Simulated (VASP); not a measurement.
Level of theory: PBEsol GGA, VASP's PBE PAW potentials (set 64) (plane waves; VASP).

VASP input:

**INCAR**
```
ENCUT  =  520
PREC  =  Accurate
LORBIT  =  11
GGA  =  PS
ICHARG  =  11   # fixed density
SIGMA  =  0.05   # width (eV)
LCHARG  =  .FALSE.
EDIFF  =  1E-7
NELM  =  100
LASPH  =  .TRUE.   # aspherical one-centre terms
ISMEAR  =  0
LMAXMIX  =  4   # l cut-off of mixed one-centre charges
LREAL  =  .FALSE.
SYSTEM  =  Zr4C3N
ALGO  =  Normal
LWAVE  =  .FALSE.
```

File KPOINTS:
```
k-points along high-symmetry lines
12
Line-mode
Reciprocal
  0.000000   0.000000   0.000000 ! GAMMA
  0.000000   0.000000  -0.500000 ! T

  0.000000   0.000000  -0.500000 ! T
 -0.328125   0.328125  -0.500000 ! H_2

 -0.343750   0.328125  -0.187500 ! H_0
  0.000000   0.500000   0.500000 ! L

  0.000000   0.500000   0.500000 ! L
  0.000000   0.000000   0.000000 ! GAMMA

  0.000000   0.000000   0.000000 ! GAMMA
 -0.335938   0.335938   0.000000 ! S_0

 -0.335938   0.328125  -0.343750 ! S_2
 -0.500000   0.000000  -1.000000 ! F

 -0.500000   0.000000  -1.000000 ! F
  0.000000   0.000000   0.000000 ! GAMMA
```

### POSCAR
```
Zr4C3N
18.578910
  0.0000000000   0.1251573789   0.1251573789
  0.1251573789   0.0000000000   0.1251573789
  0.4999999871   0.4999999871   0.0006295283
Zr N C
4 1 3
Direct
  0.0028999884   0.0028999884   0.9978250087
  0.9971000116   0.9971000116   0.2521749913
  0.9985987795   0.9985987795   0.5010509154
  0.0014012205   0.0014012205   0.7489490846
  0.5000000000   0.5000000000   0.1250000000
  0.5066432740   0.5066432740   0.3700175445
  0.5000000000   0.5000000000   0.6250000000
  0.4933567260   0.4933567260   0.8799824555
```

POTCAR, in this order: Zr_sv N C (PBE.64 set). Program: vasp_std. Read from the step before: CHGCAR.

The run wrote:

**OUTCAR**
```
 ion  position               nearest neighbor table
   1  0.003  0.003  0.998-   8 2.28   8 2.28   8 2.28   5 2.34   5 2.34   5 2.34   4 3.27   4 3.27
                             4 3.27   2 3.32   2 3.32   2 3.32
   2  0.997  0.997  0.252-   6 2.28   6 2.28   6 2.28   5 2.34   5 2.34   5 2.34   3 3.27   3 3.27
                             3 3.27   1 3.32   1 3.32   1 3.32
   3  0.999  0.999  0.501-   7 2.32   7 2.32   7 2.32   6 2.36   6 2.36   6 2.36   4 3.27   4 3.27
                             4 3.27   2 3.27   2 3.27   2 3.27
   4  0.001  0.001  0.749-   7 2.32   7 2.32   7 2.32   8 2.36   8 2.36   8 2.36   3 3.27   3 3.27
                             3 3.27   1 3.27   1 3.27   1 3.27
   5  0.500  0.500  0.125-   1 2.34   1 2.34   2 2.34   2 2.34   1 2.34   2 2.34
   6  0.507  0.507  0.370-   2 2.28   2 2.28   2 2.28   3 2.36   3 2.36   3 2.36
   7  0.500  0.500  0.625-   4 2.32   4 2.32   3 2.32   3 2.32   3 2.32   4 2.32
   8  0.493  0.493  0.880-   1 2.28   1 2.28   1 2.28   4 2.36   4 2.36   4 2.36
  LATTYP: Found a trigonal (rhomboedric) cell.
 ALAT       =    10.8866178604
 COS(alpha) =     0.9543787245
 Subroutine PRICEL returns:
 Original cell was already a primitive cell.
 Subroutine GETGRP returns: Found 12 space group operations
The static configuration has the point symmetry C_3v.
 The point group associated with its full space group is D_3d.
The dynamic configuration has the point symmetry C_3v.
 Subroutine INISYM returns: Found 12 space group operations
   k-points           NKPTS =     84   k-points in BZ     NKDIM =     84   number of bands    NBANDS=     39
   number of dos      NEDOS =    301   number of ions     NIONS =      8
...
```

### OSZICAR
```
       N       E                     dE             d eps       ncg     rms          rms(c)
DAV:   1     0.627352467664E+03    0.62735E+03   -0.35579E+04  6552   0.168E+03
DAV:   2    -0.166084616519E+02   -0.64396E+03   -0.62416E+03  7309   0.474E+02
DAV:   3    -0.768529698942E+02   -0.60245E+02   -0.58680E+02 10835   0.109E+02
DAV:   4    -0.803077116000E+02   -0.34547E+01   -0.34249E+01  9713   0.249E+01
DAV:   5    -0.804376044560E+02   -0.12989E+00   -0.12973E+00  9625   0.446E+00
DAV:   6    -0.804399559872E+02   -0.23515E-02   -0.23501E-02  9649   0.630E-01
DAV:   7    -0.804400376363E+02   -0.81649E-04   -0.81603E-04  9651   0.969E-02
DAV:   8    -0.804400410858E+02   -0.34495E-05   -0.34489E-05  8329   0.144E-02
DAV:   9    -0.804400412945E+02   -0.20873E-06   -0.20724E-06  6963   0.268E-03
DAV:  10    -0.804400413130E+02   -0.18495E-07   -0.19243E-07  5296   0.823E-04
   1 F= -.80440041E+02 E0= -.80438500E+02  d E =-.308326E-02
```

File OUTCAR:
```
 val. band max:       10.7751229407   @ k =  -0.1364   0.0000  -0.2727

 cond. band min:      10.7798453704   @ k =  -0.0895   0.0895  -0.5000



 k-point     1 :       0.0000    0.0000    0.0000
  band No.  band energies     occupation
      1     -38.3639      2.00000
      2     -38.3099      2.00000
      3     -37.7267      2.00000
      4     -37.6622      2.00000
      5     -16.9370      2.00000
      6     -16.4622      2.00000
      7     -16.1564      2.00000
      8     -16.1564      2.00000
      9     -16.1407      2.00000
     10     -16.1184      2.00000
     11     -16.1184      2.00000
     12     -15.6203      2.00000
     13     -15.5376      2.00000
     14     -15.5376      2.00000
     15     -15.4894      2.00000
     16     -15.4894      2.00000
     17      -4.2745      2.00000
     18      -0.7439      2.00000
     19      -0.0799      2.00000
     20       1.3984      2.00000
     21       4.2165      2.00000
     22       6.1329      2.00000
     23       6.1329      2.00000
     24       6.6859      2.00000
     25       6.8777      2.00000
     26       7.7464      2.00000
     27       7.7464      2.00000
     28       8.0467      2.00000
     29       8.0467      2.00000
     30      10.0682      2.00000
     31      10.3018      2.00000
     32      10.3018      2.00000
     33      10.9062      0.00029
     34      10.9062      0.00029
     35      10.9696      0.00000
     36      12.3811      0.00000
     37      12.3823      0.00000
     38      12.4049      0.00000
     39      12.4898      0.00000

 k-point     2 :       0.0000    0.0000   -0.0455
  band No.  band energies     occupation
      1     -38.3639      2.00000
      2     -38.3099      2.00000
      3     -37.7267      2.00000
      4     -37.6622      2.00000
      5     -16.9366      2.00000
      6     -16.4644      2.00000
      7     -16.1564      2.00000
      8     -16.1564      2.00000
      9     -16.1383      2.00000
     10     -16.1184      2.00000
...
```

The density is held fixed in this step, so its total energy and stress have no physical meaning.

The structure was generated: Zr4C3N was put into an ordered model structure (R-3m), which need not be its known phase. It was relaxed first. The electron count is odd and the run is not spin-polarised, which forces a metal.
